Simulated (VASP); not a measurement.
These are PBEsol GGA, VASP's PBE PAW potentials (set 64) (plane waves; VASP) values and carry that method's errors.

VASP input:

File KPOINTS:
```
k-points along high-symmetry lines
15
Line-mode
Reciprocal
  0.000000   0.000000   0.000000 ! GAMMA
  0.500000  -0.500000   0.500000 ! H

  0.500000  -0.500000   0.500000 ! H
  0.000000  -0.000000   0.500000 ! N

  0.000000  -0.000000   0.500000 ! N
  0.000000   0.000000   0.000000 ! GAMMA

  0.000000   0.000000   0.000000 ! GAMMA
  0.250000   0.250000   0.250000 ! P

  0.250000   0.250000   0.250000 ! P
  0.500000  -0.500000   0.500000 ! H

  0.250000   0.250000   0.250000 ! P
  0.000000  -0.000000   0.500000 ! N
```

**POSCAR**
```
Rb
1
   -2.7874384333     2.7874384333     2.7874384333
    2.7874384333    -2.7874384333     2.7874384333
    2.7874384333     2.7874384333    -2.7874384333
Rb
1
Direct
  0.0000000000   0.0000000000   0.0000000000
```

**INCAR**
```
# general
SYSTEM   =  Rb
PREC     =  Accurate
ENCUT    =  400   # plane-wave cut-off (eV)
LREAL    =  .FALSE.
LASPH    =  .TRUE.
ICHARG   =  11

# electronic loop
EDIFF    =  1E-7   # SCF stop (eV)
NELM     =  100
ALGO     =  Normal   # blocked Davidson
LMAXMIX  =  4   # l cut-off of mixed one-centre charges

# smearing
ISMEAR   =  0
SIGMA    =  0.05   # width (eV)

# functional
GGA      =  PS   # PBEsol

# output
LWAVE    =  .FALSE.
LCHARG   =  .FALSE.
LORBIT   =  11   # lm-projected
```

POTCAR, in this order: Rb_sv (PBE.64 set). Program: vasp_std. Read from the step before: CHGCAR.

Output

**OSZICAR**
```
       N       E                     dE             d eps       ncg     rms          rms(c)
DAV:   1     0.390927605687E+02    0.39093E+02   -0.29967E+03  1440   0.667E+02
DAV:   2     0.783840143157E+00   -0.38309E+02   -0.37808E+02  1512   0.130E+02
DAV:   3    -0.112642238495E+01   -0.19103E+01   -0.19062E+01  2056   0.330E+01
DAV:   4    -0.117196389147E+01   -0.45542E-01   -0.45536E-01  2240   0.431E+00
DAV:   5    -0.117264947566E+01   -0.68558E-03   -0.68558E-03  2184   0.305E-01
DAV:   6    -0.117265388712E+01   -0.44115E-05   -0.44115E-05  2232   0.198E-02
DAV:   7    -0.117265389471E+01   -0.75877E-08   -0.76079E-08  2192   0.101E-03
   1 F= -.11726539E+01 E0= -.11721608E+01  d E =-.986090E-03
```

### OUTCAR
```
 val. band max:        0.4283326275   @ k =   0.1071  -0.1071   0.5000

 cond. band min:       0.4505378507   @ k =   0.1964   0.1964   0.1964



 k-point     1 :       0.0000    0.0000    0.0000
  band No.  band energies     occupation
      1     -28.7747      2.00000
      2     -12.8163      2.00000
      3     -12.8163      2.00000
      4     -12.8163      2.00000
      5      -1.9854      2.00000
      6       3.7811      0.00000
      7       3.7811      0.00000
      8       3.7811      0.00000

 k-point     2 :       0.0357   -0.0357    0.0357
  band No.  band energies     occupation
      1     -28.7745      2.00000
      2     -12.8183      2.00000
      3     -12.8173      2.00000
      4     -12.8173      2.00000
      5      -1.9536      2.00000
      6       3.7442      0.00000
      7       3.7442      0.00000
      8       3.8008      0.00000

 k-point     3 :       0.0714   -0.0714    0.0714
  band No.  band energies     occupation
      1     -28.7742      2.00000
      2     -12.8240      2.00000
      3     -12.8201      2.00000
      4     -12.8201      2.00000
      5      -1.8592      2.00000
      6       3.6473      0.00000
      7       3.6473      0.00000
      8       3.8597      0.00000

 k-point     4 :       0.1071   -0.1071    0.1071
  band No.  band energies     occupation
      1     -28.7735      2.00000
      2     -12.8328      2.00000
      3     -12.8247      2.00000
      4     -12.8247      2.00000
      5      -1.7042      2.00000
      6       3.5206      0.00000
      7       3.5206      0.00000
      8       3.8946      0.00000

 k-point     5 :       0.1429   -0.1429    0.1429
  band No.  band energies     occupation
      1     -28.7727      2.00000
      2     -12.8435      2.00000
      3     -12.8309      2.00000
      4     -12.8309      2.00000
      5      -1.4921      2.00000
      6       3.3923      0.00000
      7       3.3923      0.00000
      8       3.4832      0.00000
...
```

The density is held fixed in this step, so its total energy and stress have no physical meaning.

The compound is Rb in the bcc structure. It was relaxed first. It is a metal: the "val. band max" and "cond. band min" in the log only mark where the filling stops among the points of this line path. They are no band gap, and they don't give the true Fermi level, which needs a uniform k-mesh.
